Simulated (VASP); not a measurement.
Data:

```
LiH
1.0
    0.00000     1.99919     1.99919
    1.99919     0.00000     1.99919
    1.99919     1.99919     0.00000
Li H
1 1
Direct
  0.00000   0.00000   0.00000
  0.50000   0.50000   0.50000
```

Method: PBE GGA, VASP's PBE PAW potentials (set 64) (plane waves; VASP). Run with 600 eV cut-off, 10×10×10 Γ-centred mesh, Gaussian smearing of 0.050 eV, potentials Li_sv H.

Stress in GPa, positive for a compressed cell; the cube axes lie along x, y and z, and the ions stay on their sites.

```csv
strain,σxx,σyy,σzz
none,0.01,0.01,0.01
"εxx = -1.5 %, εzz = -1.5 %",1.59,0.39,1.59
"εyy = -0.5 %, εzz = -0.5 %",0.13,0.51,0.51
εxx = -1.0 %,0.89,0.13,0.13
```

Problem. Fit C11 and C12 to these rows, and predict the stress for εzz = -3.0 %.

Solution. Least squares on Δσ_i = −C11 ε_i − C12 (ε_j + ε_k) over all components shown gives C11 = 91 GPa and C12 = 13 GPa, and so σxx, σyy, σzz = 0.39, 0.39, 2.75 GPa. The run gave 0.41, 0.41, 2.92 GPa; the difference holds the non-linear terms and numerical noise.

Left out are shears, moved atoms, failed runs and, from the fit, strains over 2.5 %.

The compound is LiH in the rock salt structure.
